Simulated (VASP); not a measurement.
OSZICAR of a VASP run on MnSb (NiAs type):

### OSZICAR
```
       N       E                     dE             d eps       ncg     rms          rms(c)
DAV:   1     0.263173262478E+03    0.26317E+03   -0.16891E+04 20072   0.113E+03
DAV:   2    -0.132305867860E+02   -0.27640E+03   -0.26627E+03 17684   0.335E+02
DAV:   3    -0.278441216505E+02   -0.14614E+02   -0.14172E+02 20408   0.839E+01
DAV:   4    -0.281631261643E+02   -0.31900E+00   -0.31704E+00 18852   0.119E+01
DAV:   5    -0.281692426428E+02   -0.61165E-02   -0.61152E-02 19322   0.200E+00    0.143E+01
DAV:   6    -0.296616484930E+02   -0.14924E+01   -0.32963E+01 18134   0.556E+01    0.217E+01
DAV:   7    -0.261236533300E+02    0.35380E+01   -0.13430E+01 17626   0.396E+01    0.614E+00
DAV:   8    -0.262634608683E+02   -0.13981E+00   -0.76868E-01 17876   0.481E+00    0.278E+00
DAV:   9    -0.262519618537E+02    0.11499E-01   -0.18839E-01 18250   0.357E+00    0.130E+00
DAV:  10    -0.262566245894E+02   -0.46627E-02   -0.17343E-02 17876   0.915E-01    0.804E-01
DAV:  11    -0.262581787376E+02   -0.15541E-02   -0.24665E-03 19358   0.430E-01    0.400E-01
DAV:  12    -0.262587330372E+02   -0.55430E-03   -0.16253E-03 19406   0.344E-01    0.136E-01
DAV:  13    -0.262587508666E+02   -0.17829E-04   -0.19851E-04 18382   0.971E-02    0.924E-02
DAV:  14    -0.262587693222E+02   -0.18456E-04   -0.82893E-05 18348   0.696E-02    0.332E-02
DAV:  15    -0.262587711706E+02   -0.18484E-05   -0.40114E-06 17368   0.159E-02    0.127E-02
DAV:  16    -0.262587706702E+02    0.50041E-06   -0.64612E-07  9192   0.572E-03
   1 F= -.26258771E+02 E0= -.26258872E+02  d E =0.304265E-03  mag=     6.6966
```

### Question
Which electronic solver shows in the log?

### Answer
It is blocked Davidson (ALGO = Normal, or the opening steps of other solvers). The INCAR had ALGO = Normal.

### Question
How was spin treated?

### Answer
Collinear spin (ISPIN = 2): the summary line carries one mag value, 6.70 μB in the cell.

### Question
Can the final energy be trusted as converged?

### Answer
The run converged. It stopped with EDIFF = 1E-6, NELM = 100 (PBE GGA, plane waves, VASP's PBE PAW potentials (set 64)).  The moments were started parallel, and other spin orders were not tried in this run.

The compound is MnSb in the NiAs type structure. The cell was not relaxed at this level, atoms are displaced from their ideal sites. The run is one of a series of settings (KPOINTS 9×9×6 Γ-centred mesh against the base run), some of them coarse on purpose.
